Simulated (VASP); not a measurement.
# Ga4As3P (P3m1) in VASP: single point with r2SCAN

Aim: the single point of Ga4As3P with r2SCAN.

Program: VASP 6.6.1. These are calculated values, not measurements. Logs are shortened: lines on timing, memory, paths and dates and some standing lists are left out, and cuts for length are marked.

### Step 1. The cell of the first run

The structure is trigonal, space group P3m1 (No. 156). The conventional cell has a = 3.957 Å, b = 3.957 Å, c = 13.042 Å, α = 90.00°, β = 90.00°, γ = 120.00°. Within 3.1 Å of P (site symmetry 3m) lie 4 Ga at 2.37 to 2.41 Å. Within 3.2 Å of As (site symmetry 3m) lie 4 Ga at 2.44 to 2.46 Å. Within 3.2 Å of As (site symmetry 3m) lie 4 Ga at 2.44 to 2.46 Å. Within 3.2 Å of As (site symmetry 3m) lie 4 Ga at 2.44 to 2.46 Å. Ga (site symmetry 3m) has 1 P at 2.37 Å and 3 As at 2.44 Å within 3.1 Å. Within 3.2 Å of Ga (site symmetry 3m) lie 4 As at 2.44 to 2.46 Å. Ga (site symmetry 3m) has 4 As at 2.44 to 2.46 Å within 3.2 Å. Ga (site symmetry 3m) has 3 P at 2.41 Å and 1 As at 2.46 Å within 3.2 Å.

### Step 2. Single point, r2SCAN

Contents of POSCAR:

```
Ga4As3P
1.0
    3.9567587693      0.0000000000      0.0000000000
   -1.9783793846      3.4266536108      0.0000000000
    0.0000000000      0.0000000000     13.0423367810
P As Ga
1 3 4
Direct
    0.6666666667      0.3333333333     -0.0000805872
    0.6666666667      0.3333333333      0.4996603109
    0.3333333333      0.6666666667      0.7526939405
    0.3333333333      0.6666666667      0.2464896432
    0.6666666667      0.3333333333      0.8179090648
    0.6666666667      0.3333333333      0.3112551089
    0.3333333333      0.6666666667      0.5643806182
    0.3333333333      0.6666666667      0.0576919007
```

Contents of INCAR.step1:

```
SYSTEM = Ga4As3P
ALGO     = Normal         ! electronic algorithm
EDIFF    = 1E-4           ! SCF threshold, eV
ENCUT    = 520            ! plane-wave cutoff, eV
GGA      = PE             ! functional
ISMEAR   = 0              ! smearing method
LASPH    = .TRUE.         ! aspherical terms in the spheres
LCHARG   = .FALSE.        ! write CHGCAR
LREAL    = .FALSE.        ! projectors in reciprocal space
LWAVE    = .TRUE.         ! write WAVECAR
NBANDS   = 46             ! bands
NELM     = 100            ! most SCF steps
PREC     = Accurate       ! precision mode
SIGMA    = 0.01           ! smearing width, eV
```

Contents of INCAR.step2:

```
SYSTEM = Ga4As3P
ALGO     = Normal         ! electronic algorithm
EDIFF    = 1E-6           ! SCF threshold, eV
ENCUT    = 520            ! plane-wave cutoff, eV
ISIF     = 2              ! what is computed and relaxed
ISMEAR   = 0              ! smearing method
ISTART   = 1            
LASPH    = .TRUE.         ! aspherical terms in the spheres
LCHARG   = .FALSE.        ! write CHGCAR
LMIXTAU  = .TRUE.       
LREAL    = .FALSE.        ! projectors in reciprocal space
LWAVE    = .FALSE.        ! write WAVECAR
METAGGA  = R2SCAN         ! meta-GGA
NBANDS   = 46             ! bands
NELM     = 100            ! most SCF steps
PREC     = Accurate       ! precision mode
SIGMA    = 0.01           ! smearing width, eV
```

Contents of KPOINTS:

```
k-points
0
G
  12 12 2
  0 0 0
```

Potentials or basis: VASP PAW PBE potentials, release 64 (P, As, Ga_d).

The run is started by

```bash
$ cat potpaw_PBE.64/P/POTCAR potpaw_PBE.64/As/POTCAR potpaw_PBE.64/Ga_d/POTCAR > POTCAR
$ cp INCAR.step1 INCAR
$ mpirun -np 1 vasp_std > vasp.out
$ cp INCAR.step2 INCAR
$ mpirun -np 1 vasp_std > vasp.out
```

OUTCAR:

```text
SYSTEM = Ga4As3P
   EDIFF = 1E-6
   ENCUT = 520
   ISIF = 2
   ISMEAR = 0
   ISTART = 1
   LASPH = .TRUE.
   LREAL = .FALSE.
   METAGGA = R2SCAN
   NELM = 100
   PREC = Accurate

 ion  position               nearest neighbor table
   1  0.667  0.333  1.000-   5 2.37   8 2.41   8 2.41   8 2.41
   2  0.667  0.333  0.500-   7 2.44   7 2.44   7 2.44   6 2.46
   3  0.333  0.667  0.753-   5 2.44   5 2.44   5 2.44   7 2.46
   4  0.333  0.667  0.246-   6 2.44   6 2.44   6 2.44   8 2.46
   5  0.667  0.333  0.818-   1 2.37   3 2.44   3 2.44   3 2.44
   6  0.667  0.333  0.311-   4 2.44   4 2.44   4 2.44   2 2.46
   7  0.333  0.667  0.564-   2 2.44   2 2.44   2 2.44   3 2.46
   8  0.333  0.667  0.058-   1 2.41   1 2.41   1 2.41   4 2.46

  LATTYP: Found a hexagonal cell.
 ALAT       =     3.9567587693
 C/A-ratio  =     3.2962173186

  Lattice vectors:

 A1 = (   3.9567587693,   0.0000000000,   0.0000000000)
 A2 = (  -1.9783793846,   3.4266536108,   0.0000000000)
 A3 = (   0.0000000000,   0.0000000000,  13.0423367810)

Analysis of symmetry for initial positions (statically):
=====================================================================
 Subroutine PRICEL returns:
 Original cell was already a primitive cell.

 Routine SETGRP: Setting up the symmetry group for a
 hexagonal supercell.

 Subroutine GETGRP returns: Found  6 space group operations
 (whereof  6 operations were pure point group operations)
 out of a pool of 24 trial point group operations.

The static configuration has the point symmetry C_3v.

Analysis of symmetry for dynamics (positions and initial velocities):
=====================================================================
 Subroutine PRICEL returns:
 Original cell was already a primitive cell.

 Routine SETGRP: Setting up the symmetry group for a
 hexagonal supercell.

 Subroutine GETGRP returns: Found  6 space group operations
 (whereof  6 operations were pure point group operations)
 out of a pool of 24 trial point group operations.

The dynamic configuration has the point symmetry C_3v.

 Subroutine INISYM returns: Found  6 space group operations
 (whereof  6 operations are pure point group operations),
 and found     1 'primitive' translations

----------------------------------------------------------------------------------------

                                     Primitive cell

  volume of cell :     176.8338

  direct lattice vectors                    reciprocal lattice vectors
     3.956758769  0.000000000  0.000000000     0.252732112  0.145914953  0.000000000
    -1.978379385  3.426653611  0.000000000     0.000000000  0.291829906  0.000000000
     0.000000000  0.000000000 13.042336781     0.000000000  0.000000000  0.076673377

  length of vectors
     3.956758769  3.956758769 13.042336781     0.291829906  0.291829906  0.076673377

  position of ions in fractional coordinates (direct lattice)
     0.666666667  0.333333333  0.999919413
     0.666666667  0.333333333  0.499660311
     0.333333333  0.666666667  0.752693941
     0.333333333  0.666666667  0.246489643
     0.666666667  0.333333333  0.817909065
     0.666666667  0.333333333  0.311255109
     0.333333333  0.666666667  0.564380618
     0.333333333  0.666666667  0.057691901

  ion indices of the primitive-cell ions
   primitive index   ion index
                 1           1
                 2           2
                 3           3
                 4           4
                 5           5
                 6           6
                 7           7
                 8           8

----------------------------------------------------------------------------------------

 KPOINTS: k-points

Automatic generation of k-mesh.
 Grid dimensions read from file:
 generate k-points for:   12   12    2

 Generating k-lattice:

  Cartesian coordinates                     Fractional coordinates (reciprocal lattice)
     0.021061009  0.012159579  0.000000000     0.083333333  0.000000000  0.000000000
     0.000000000  0.024319159  0.000000000     0.000000000  0.083333333  0.000000000
     0.000000000  0.000000000  0.038336688     0.000000000  0.000000000  0.500000000

  Length of vectors
     0.024319159  0.024319159  0.038336688

  Shift w.r.t. Gamma in fractional coordinates (k-lattice)
     0.000000000  0.000000000  0.000000000

 Subroutine IBZKPT returns following result:
 ===========================================

 Found     38 irreducible k-points:

 Following reciprocal coordinates:
            Coordinates               Weight
  0.000000  0.000000  0.000000      1.000000
  0.083333  0.000000  0.000000      6.000000
  0.166667  0.000000  0.000000      6.000000
  0.250000  0.000000  0.000000      6.000000
  0.333333  0.000000  0.000000      6.000000
  0.416667  0.000000  0.000000      6.000000
[... 16 lines left out ...]
  0.250000  0.000000  0.500000      6.000000
  0.333333  0.000000  0.500000      6.000000
 [... further k-points ...]
   k-points           NKPTS =     38   k-points in BZ     NKDIM =     38   number of bands    NBANDS=     46
   number of dos      NEDOS =    301   number of ions     NIONS =      8
   total plane-waves  NPLWV =  88200
   dimension x,y,z NGX =    30 NGY =   30 NGZ =   98
   dimension x,y,z NGXF=    60 NGYF=   60 NGZF=  196
   ions per type =               1   3   4
   NGX,Y,Z   is equivalent  to a cutoff of  12.60, 12.60, 12.49 a.u.
   NGXF,Y,Z  is equivalent  to a cutoff of  25.21, 25.21, 24.98 a.u.
 SYSTEM =  Ga4As3P
   PREC   = accura    normal or accurate (medium, high low for compatibility)
   ISTART =      1    job   : 0-new  1-cont  2-samecut
   ICHARG =      0    charge: 1-file 2-atom 10-const
   ISPIN  =      1    spin polarized calculation?
   LNONCOLLINEAR =      F non collinear calculations
   LSORBIT =      F    spin-orbit coupling
   LASPH  =      T    aspherical Exc in radial PAW
   ENCUT  =  520.0 eV  38.22 Ry    6.18 a.u.   7.36  7.36 24.25*2*pi/ulx,y,z
   NELM   =    100;   NELMIN=  2; NELMDL=  0     # of ELM steps
   EDIFF  = 0.1E-05   stopping-criterion for ELM
   LREAL  =      F    real-space projection
   EDIFFG = 0.1E-04   stopping-criterion for IOM
   NSW    =      0    number of steps for IOM
   IBRION =     -1    ionic relax: 0-MD 1-quasi-New 2-CG
   NFREE  =      0    steps in history (QN), initial steepest desc. (CG)
   ISIF   =      2    stress and relaxation
   ISYM   =      2    0-nonsym 1-usesym 2-fastsym
   POTIM  = 0.5000    time-step for ionic-motion
   TEBEG  =    0.0;   TEEND  =   0.0 temperature during run
   PSTRESS=    0.0 pullay stress
   NELECT =      72.0000    total number of electrons
   NUPDOWN=      -1.0000    fix difference up-down
   EMIN   =  10.00;   EMAX   =-10.00  energy-range for DOS
   EFERMI =   0.00;   METHOD = LEGACY
   ISMEAR =     0;   SIGMA  =   0.01  broadening in eV -4-tet -1-fermi 0-gaus
   EFERMI_NEDOS =   21; number of points for ismear=-14 and -15
   IALGO  =     38    algorithm
   IMIX   =      4    mixing-type and parameters
     AMIX     =   0.40;   BMIX     =  1.00
     AMIX_MAG =   1.60;   BMIX_MAG =  1.00
  volume/ion in A,a.u.               =      22.10       149.17
  Fermi-wavevector in a.u.,A,eV,Ry     =   1.213381  2.292958 20.031776  1.472294
  Thomas-Fermi vector in A             =   2.348835
   LORBIT       =      0    0 simple, 1 ext, 2 COOP (PROOUT), +10 PAW based schemes
   METAGGA = R2SCAN    functional components
   LHFCALC =     F    Hartree Fock is set to
   AEXX    =    0.0000 exact exchange contribution
   IVDW    =     0    specifies the selected vdW correction
   LEPSILON=     F    determine dielectric tensor
   LRPA    =     F    only Hartree local field effects (RPA)
 non-spin polarized calculation
 Gauss-broadening in eV      SIGMA  =   0.01
  energy-cutoff  :      520.00
  volume of cell :      176.83
 maximum number of plane-waves:      4812
 NGX is ok and might be reduce to    30
   NGX = 15   NGY = 15   NGZ = 49

 number of electron      72.0000024 magnetization

 Free energy of the ion-electron system (eV)
  ---------------------------------------------------
  ext. energy  EPLUGINS =         0.00000000
  ---------------------------------------------------
  free energy    TOTEN  =      -102.48483083 eV

  energy without entropy =     -102.48483083  energy(sigma->0) =     -102.48483083

 E-fermi :   4.0728     XC(G=0): -10.2970

 val. band max:        3.9731228632   @ k =   0.0000   0.0000   0.0000
 cond. band min:       5.0635283558   @ k =   0.0000   0.0000   0.0000
 fundamental gap:      1.0904054926
 Fermi energy:         4.0728199526

 k-point     1 :       0.0000    0.0000    0.0000
  band No.  band energies     occupation
      1     -11.5225      2.00000
      2     -11.4567      2.00000
      3     -11.4567      2.00000
      4     -11.4014      2.00000
      5     -11.3799      2.00000
      6     -11.3799      2.00000
[... 38 lines left out ...]
     45       8.4784      0.00000
     46       8.6876      0.00000

 k-point     2 :       0.0833    0.0000    0.0000
  band No.  band energies     occupation
      1     -11.5231      2.00000
      2     -11.4601      2.00000
      3     -11.4546      2.00000
      4     -11.4043      2.00000
      5     -11.3831      2.00000
      6     -11.3795      2.00000
[... 38 lines left out ...]
     45       8.4621      0.00000
     46       8.7283      0.00000

 k-point     3 :       0.1667    0.0000    0.0000
  band No.  band energies     occupation
      1     -11.5256      2.00000
      2     -11.4686      2.00000
      3     -11.4491      2.00000
      4     -11.4120      2.00000
      5     -11.3887      2.00000
      6     -11.3781      2.00000
[... 1018 lines left out ...]
     45       9.3365      0.00000
     46       9.6753      0.00000

 k-point    24 :       0.3333    0.0000    0.5000
  band No.  band energies     occupation
      1     -11.5386      2.00000
      2     -11.4872      2.00000
      3     -11.4360      2.00000
      4     -11.4340      2.00000
      5     -11.4059      2.00000
      6     -11.3912      2.00000
[... 38 lines left out ...]
     45       9.5084      0.00000
     46       9.5575      0.00000

 [... further k-points ...]

------------------------ aborting loop because EDIFF is reached ----------------------------------------

  FORCE on cell =-STRESS in cart. coord.  units (eV):
  Direction    XX          YY          ZZ          XY          YZ          ZX
  --------------------------------------------------------------------------------------
  -------------------------------------------------------------------------------------
  Total        0.0263556      0.0263556      0.1681185      0.0000000      0.0000000      0.0000000
  in kB        0.2387914      0.2387914      1.5232141      0.0000000      0.0000000      0.0000000
  external PRESSURE =       0.6669323 kB  Pullay stress =       0.0000000 kB

 VOLUME and BASIS-vectors are now :
 -----------------------------------------------------------------------------
  energy-cutoff  :      520.00
  volume of cell :      176.83
      direct lattice vectors                 reciprocal lattice vectors
     3.956758769  0.000000000  0.000000000     0.252732112  0.145914953  0.000000000
    -1.978379385  3.426653611  0.000000000     0.000000000  0.291829906  0.000000000
     0.000000000  0.000000000 13.042336781     0.000000000  0.000000000  0.076673377

 POSITION                                       TOTAL-FORCE (eV/Angst)
 -----------------------------------------------------------------------------------
      1.97838      1.14222     13.04129         0.000000     -0.000000     -0.000073
      1.97838      1.14222      6.51674         0.000000     -0.000000      0.001166
     -0.00000      2.28444      9.81689         0.000000     -0.000000      0.003081
     -0.00000      2.28444      3.21480        -0.000000     -0.000000      0.000247
      1.97838      1.14222     10.66745         0.000000      0.000000      0.005829
      1.97838      1.14222      4.05949        -0.000000     -0.000000     -0.009106
     -0.00000      2.28444      7.36084         0.000000     -0.000000      0.008118
     -0.00000      2.28444      0.75244        -0.000000     -0.000000     -0.009262
 -----------------------------------------------------------------------------------
    total drift:                                0.000003      0.000002     -0.006749

  FREE ENERGIE OF THE ION-ELECTRON SYSTEM (eV)
  ---------------------------------------------------
  free  energy   TOTEN  =      -102.4848308309 eV

  energy  without entropy=     -102.4848308309  energy(sigma->0) =     -102.48483083
```

Wall time 33 min (1 thread of Intel Xeon 8481C, shared host); peak memory 0.48 GiB.

Results:

```
Free energy            : -102.4848 eV
Pressure               : 0.1 GPa
Largest force          : 0.009 eV/Å
Band gap on the k mesh : 1.09 eV
```

Forces on the atoms (eV/Å):
```
P    0.000  0.000  0.000
As   0.000  0.000  0.001
As   0.000  0.000  0.003
As   0.000  0.000  0.000
Ga   0.000  0.000  0.006
Ga   0.000  0.000 -0.009
Ga   0.000  0.000  0.008
Ga   0.000  0.000 -0.009
```

Stress tensor (GPa, compression positive):
```
0.02 0.00 0.00
0.00 0.02 0.00
0.00 0.00 0.15
```

Levels at points of the mesh, in eV from the valence-band top:
```csv
k point,band 33,band 34,band 35,band 36,band 37,band 38,band 39,band 40
"(0.00, 0.00, 0.00)",-0.64,-0.26,0.00,0.00,1.09,1.25,1.86,2.06
"(0.50, 0.00, 0.00)",-2.31,-2.27,-2.12,-1.29,1.47,1.63,1.70,2.74
"(0.00, 0.00, 0.50)",-0.35,-0.35,-0.15,-0.15,1.19,1.51,2.28,2.41
"(0.50, 0.00, 0.50)",-2.15,-2.02,-1.69,-1.53,1.56,1.67,1.79,1.87
```

Caveat: the PAW data sets were made with another functional, which shifts forces and pressure a little. A k mesh can miss the band edges.
